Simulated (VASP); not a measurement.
VASP runs on MnSb (NiAs type) share one base input (PBE GGA, plane waves, VASP's PBE PAW potentials (set 64)) and change the settings named in each case.

### POSCAR
```
MnSb
1
    2.1063000000    -3.6482190000     0.0000000000
    2.1063000000     3.6482190000     0.0000000000
    0.0000000000     0.0000000000     5.9058000000
Mn Sb
2 2
Direct
  0.0000000000   0.0000000000   0.5000000000
  0.0000000000   0.0000000000   0.0000000000
  0.3333330000   0.6666670000   0.2500000000
  0.6666670000   0.3333330000   0.7500000000
```

### INCAR
```
SIGMA  =  0.1   # width (eV)
ENCUT  =  400   # plane-wave cut-off (eV)
LMAXMIX  =  4
NELM  =  100   # most electronic steps
LREAL  =  .FALSE.   # projection in real space or not
ISIF  =  2   # forces and stress, cell fixed
LWAVE  =  .FALSE.
LASPH  =  .TRUE.   # aspherical one-centre terms
LCHARG  =  .FALSE.
PREC  =  Accurate
LORBIT  =  10
MAGMOM  =  2*3.6 2*0.0
ISMEAR  =  1   # Methfessel-Paxton
ALGO  =  Normal   # blocked Davidson
ISPIN  =  2   # spin-polarised
EDIFF  =  1E-6
GGA  =  PE
SYSTEM  =  MnSb
```

File KPOINTS:
```
Automatic mesh
0
Gamma
8 8 5
0 0 0
```

POTCAR, in this order: Mn_pv Sb (PBE.64 set). Program: vasp_std.

**Question.** The input is changed, and against the base run the energy per atom (σ→0) rises by 2.310 eV/atom; the pressure falls by 5.55 GPa; the cell moment decreases by 3.08 μB. Which change was made?
(A) KPOINTS 1×1×1 Γ-centred mesh
(B) KPOINTS 14×14×9 Γ-centred mesh
(C) KPOINTS 7×7×4 Γ-centred mesh
(D) KPOINTS 2×2×1 Γ-centred mesh

**Answer.** A, KPOINTS 1×1×1 Γ-centred mesh

The moments were started parallel, and other spin orders were not tried in this run.

The compound is MnSb in the NiAs type structure. The cell was not relaxed at this level.
